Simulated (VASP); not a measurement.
```yaml
crystal:
  lattice:
    - [2.78821, 0.00000, 0.00000]
    - [0.00000, 3.94312, 0.00000]
    - [0.00000, 0.00000, 31.93410]
  atoms:
    - { symbol: Pd, position: [0.00000, 0.00000, 0.26219] }
    - { symbol: Pd, position: [0.50000, 0.50000, 0.30182] }
    - { symbol: Pd, position: [0.00000, 0.00000, 0.34715] }
    - { symbol: Pd, position: [0.50000, 0.50000, 0.39063] }
    - { symbol: Pd, position: [0.00000, 0.00000, 0.43438] }
    - { symbol: Pd, position: [0.50000, 0.50000, 0.47820] }
    - { symbol: Pd, position: [0.00000, 0.00000, 0.52180] }
    - { symbol: Pd, position: [0.50000, 0.50000, 0.56562] }
    - { symbol: Pd, position: [0.00000, 0.00000, 0.60937] }
    - { symbol: Pd, position: [0.50000, 0.50000, 0.65285] }
    - { symbol: Pd, position: [0.00000, 0.00000, 0.69818] }
    - { symbol: Pd, position: [0.50000, 0.50000, 0.73781] }
```

These are PBE GGA, VASP's PBE PAW potentials (set 64) (plane waves; VASP 6.6.1) values and carry that method's errors. Numerical set-up: PREC = Normal, 400 eV cut-off, 10×7×1 Γ-centred mesh, first-order Methfessel-Paxton smearing of 0.10 eV, potentials Pd.

Task: Predict the energy per atom (σ→0), band gap (on the k-mesh) with the smallest direct gap where there is one.

Result: 
| Item | Value |
|---|---|
| band gap (on the k-mesh) | none (metal, semimetal or under 0.01 eV) |
| energy per atom (σ→0) | -5.035 eV/atom |

The cell is a thin slab with vacuum, built from Pd (fcc): (110) face.
